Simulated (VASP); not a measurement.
An input for the unnamed code (written as the equivalent of a VASP run, and not itself run):

Unnamed-code input:
```yaml
crystal:
  lattice:
    - [3.9296700, 0.0000000, 0.0000000]
    - [-1.9648350, 3.4031940, 0.0000000]
    - [0.0000000, 0.0000000, 5.1161900]
  atoms:
    - { symbol: Ni, position: [-0.0073880, 0.0032970, 0.0026260] }
    - { symbol: Ni, position: [-0.0095670, -0.0031720, 0.4785070] }
    - { symbol: Sb, position: [0.3509140, 0.6833450, 0.2609990] }
    - { symbol: Sb, position: [0.6660410, 0.3165290, 0.7578680] }
kpoints:
  mp_grid: { grid: [7, 7, 5], shift: [0.5, 0.5, 0.5] }
hamiltonian:
  xc: pbe
  pseudopotentials: { kind: paw }
scf:
  occupations: { method: gaussian, width: 0.136 }
  max_iter: 100
output: { forces: true, stress: true, eigenvalues: true }
```

Task: Translate this input to VASP (INCAR, KPOINTS, POSCAR, choice of POTCAR).

Result: This is not unique; one that fits is 
POSCAR:
```
NiSb
5.116190
  0.7680852353   0.0000000000   0.0000000000
 -0.3840426177   0.6651813166   0.0000000000
  0.0000000000   0.0000000000   1.0000000000
Ni Sb
2 2
Cartesian
 -0.0069408022   0.0021931028   0.0026260000
 -0.0061300883  -0.0021099551   0.4785070000
  0.0070982597   0.4545483268   0.2609990000
  0.3900156325   0.2105491770   0.7578680000
```

**INCAR**
```
SYSTEM = NiSb
PREC = Accurate; ENCUT = 300; LREAL = F
LASPH = T
EDIFF = 1E-6; NELM = 100; ALGO = Normal
LMAXMIX = 4
ISMEAR = 0; SIGMA = 0.136
GGA = PE
ISIF = 2
LWAVE = F; LCHARG = F
```

**KPOINTS**
```
Automatic mesh
0
Gamma
7 7 5
0.5 0.5 0.5
```

POTCAR, in this order: Ni Sb (PBE.64 set). Program: vasp_std.

Limits of the translation: each code has its own PAW files, so the cut-off isn't converted (ENCUT is set for VASP's; basis.ecutwfc is left out, and the unnamed code then takes the one that its files recommend); the unnamed code stops its SCF on the density residual and VASP on the energy change (EDIFF).

The structure comes from a computed database's NiSb entry; how it stands against other phases isn't given here. The cell was not relaxed at this level, atoms are displaced from their ideal sites.
